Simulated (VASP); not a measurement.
Input for VASP

**POSCAR**
```
Gd
1
    1.8513000000    -3.2065450000     0.0000000000
    1.8513000000     3.2065450000     0.0000000000
    0.0000000000     0.0000000000     5.8956000000
Gd
2
Direct
  0.3333330000   0.6666670000   0.2500000000
  0.6666670000   0.3333330000   0.7500000000
```

**KPOINTS**
```
Automatic mesh
0
Gamma
9 9 5
0 0 0
```

### INCAR
```
SYSTEM = Gd
PREC = Accurate
ENCUT = 400
EDIFF = 1E-6
NELM = 100
ALGO = Normal
LREAL = .FALSE.
LASPH = .TRUE.
ISMEAR = -1
SIGMA = 0.8
GGA = PE
LMAXMIX = 6
LWAVE = .FALSE.
LCHARG = .FALSE.
ISIF = 2
```

POTCAR, in this order: Gd_3 (PBE.64 set). Program: vasp_std.

Output

File standard output:
```
 POSCAR found type information on POSCAR Gd
 POSCAR found :  1 types and       2 ions
 Reading from existing POTCAR
 Reading from existing POTCAR
 LDA part: xc-table for (Slater+PW92), standard interpolation
 POSCAR, INCAR and KPOINTS ok, starting setup
 WAVECAR not read
 entering main loop
       N       E                     dE             d eps       ncg     rms          rms(c)
DAV:   1     0.337920109924E+02    0.33792E+02   -0.77626E+03   936   0.998E+02
DAV:   2    -0.973044496432E+01   -0.43522E+02   -0.41700E+02  1031   0.209E+02
DAV:   3    -0.119257541354E+02   -0.21953E+01   -0.19771E+01  1267   0.268E+01
DAV:   4    -0.119873492613E+02   -0.61595E-01   -0.60248E-01  1166   0.424E+00
DAV:   5    -0.119912508458E+02   -0.39016E-02   -0.38711E-02  1427   0.601E-01    0.229E+01
DAV:   6    -0.120091818573E+02   -0.17931E-01   -0.12375E-02  1136   0.809E-01    0.137E+01
DAV:   7    -0.120228454905E+02   -0.13664E-01   -0.16047E-02  1024   0.108E+00    0.146E-01
DAV:   8    -0.120227381729E+02    0.10732E-03   -0.10907E-03  1156   0.201E-01    0.578E-02
DAV:   9    -0.120227493729E+02   -0.11200E-04   -0.31346E-04  1101   0.995E-02    0.344E-02
DAV:  10    -0.120227505828E+02   -0.12099E-05   -0.68355E-05  1126   0.271E-02    0.218E-02
DAV:  11    -0.120227534661E+02   -0.28833E-05   -0.23665E-05   748   0.805E-03    0.255E-03
DAV:  12    -0.120227547041E+02   -0.12380E-05   -0.10507E-05   618   0.336E-03    0.182E-03
DAV:  13    -0.120227551894E+02   -0.48531E-06   -0.47975E-06   588   0.175E-03

 -----------------------------------------------------------------------------
|                                                                             |
|           W    W    AA    RRRRR   N    N  II  N    N   GGGG   !!!           |
|           W    W   A  A   R    R  NN   N  II  NN   N  G    G  !!!           |
|           W    W  A    A  R    R  N N  N  II  N N  N  G       !!!           |
|           W WW W  AAAAAA  RRRRR   N  N N  II  N  N N  G  GGG   !            |
|           WW  WW  A    A  R   R   N   NN  II  N   NN  G    G                |
|           W    W  A    A  R    R  N    N  II  N    N   GGGG   !!!           |
|                                                                             |
|     Your highest band is occupied at some k-points! Unless you are          |
|     performing a calculation for an insulator or semiconductor, without     |
|     unoccupied bands, you have included TOO FEW BANDS!! Please increase     |
|     the parameter NBANDS in file INCAR to ensure that the highest band      |
|     is unoccupied at all k-points. It is always recommended to include      |
|     a few unoccupied bands to accelerate the convergence of                 |
|     molecular-dynamics runs (even for insulators or semiconductors),        |
|     since the presence of unoccupied bands improves wavefunction            |
|     prediction and helps to suppress 'band-crossings'.                      |
|                                                                             |
 -----------------------------------------------------------------------------

   1 F= -.12022755E+02 E0= -.94925383E+01  d E =-.506043E+01
```

### OUTCAR
```
------------------------ aborting loop because EDIFF is reached ----------------------------------------
  FORCE on cell =-STRESS in cart. coord.  units (eV):
  Direction    XX          YY          ZZ          XY          YZ          ZX
  --------------------------------------------------------------------------------------
  Total        0.6071199      0.6071196      1.1633983      0.0000000     -0.0000000      0.0000000
  in kB       13.8967382     13.8967325     26.6297361      0.0000000     -0.0000000      0.0000000
  external PRESSURE =      18.1410689 kB  Pullay stress =       0.0000000 kB
  volume of cell :       70.00
      direct lattice vectors                 reciprocal lattice vectors
     1.851300000 -3.206545000  0.000000000     0.270080484 -0.155931072  0.000000000
     1.851300000  3.206545000  0.000000000     0.270080484  0.155931072  0.000000000
     0.000000000  0.000000000  5.895600000     0.000000000  0.000000000  0.169618020
 POSITION                                       TOTAL-FORCE (eV/Angst)
 -----------------------------------------------------------------------------------
      1.85130      1.06885      1.47390         0.000000     -0.000000      0.000000
      1.85130     -1.06885      4.42170        -0.000000      0.000000      0.000000
 -----------------------------------------------------------------------------------
    total drift:                                0.000000      0.000122     -0.000009
  FREE ENERGIE OF THE ION-ELECTRON SYSTEM (eV)
  ---------------------------------------------------
  free  energy   TOTEN  =       -12.0227551894 eV

  energy  without entropy=       -6.9623213426  energy(sigma->0) =       -9.49253827
```
(Selected blocks of OUTCAR.)

**Question.** Read the log: what went wrong, and how is it fixed?

**Answer.** The cause: SIGMA is far too large. The run ends without an error. Against the sound run, the energy per atom (σ→0) falls by 0.177 eV/atom; the pressure rises by 4.12 GPa. To mend it, set ISMEAR = 1, set SIGMA = 0.1.

The mended run (PBE GGA, plane waves, VASP's PBE PAW potentials (set 64)) converges, and its OSZICAR ends with
```
   1 F= -.91366176E+01 E0= -.91380531E+01  d E =0.430651E-02
```

The compound is Gd in the hcp structure. The cell was not relaxed at this level. The warning that the highest band is occupied comes from the broad smearing: the mended run has the same number of bands and doesn't give it. The 4f electrons are frozen in the core of the lanthanide potential, so the 4f levels and their magnetism are missing. Both runs are without spin polarisation, though real Gd is ferromagnetic at low temperature.
